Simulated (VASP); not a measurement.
```yaml
crystal:
  lattice:
    - [0.00000, 2.29828, 2.30392]
    - [2.37110, 0.00000, 2.30392]
    - [2.37110, 2.29828, 0.00000]
  atoms:
    - { symbol: Hf, position: [0.00000, 0.00000, 0.00000] }
    - { symbol: C, position: [0.48286, 0.51714, 0.51714] }
```

The base run (VASP): PBE GGA, plane waves, VASP's PBE PAW potentials (set 64). Numerical set-up: 520 eV cut-off, 12×12×12 Γ-centred mesh, first-order Methfessel-Paxton smearing of 0.10 eV, potentials Hf_pv C.

One setting is varied; ΔE counts from the base run. The base run took about 2 core-minutes. Costs are core time on shared hosts, one run each; read them as rough ratios.

Pressures at a finite cut-off, here 520 eV, hold a Pulay part, which this task's highest cut-off puts under 0.2 GPa.

```tsv
setting	cost over the base run	electronic steps	ΔE (meV/atom)	pressure (GPa)
KPOINTS 3×3×3 Monkhorst-Pack mesh	about 1/10	13	109.2	0.87
KPOINTS 5×5×5 Monkhorst-Pack mesh	about 1/6	12	18.9	0.76
KPOINTS 4×4×4 Monkhorst-Pack mesh	about 1/5	13	16.6	0.90
KPOINTS 9×9×9 Monkhorst-Pack mesh	within a factor of 2	13	1.7	0.65
base run	reference	13	0.0	0.71
```

Left out are runs that failed, have no time on record or changed the cell.

The compound is HfC in the rock salt structure. The cell was not relaxed at this level, it is distorted from the ideal structure.
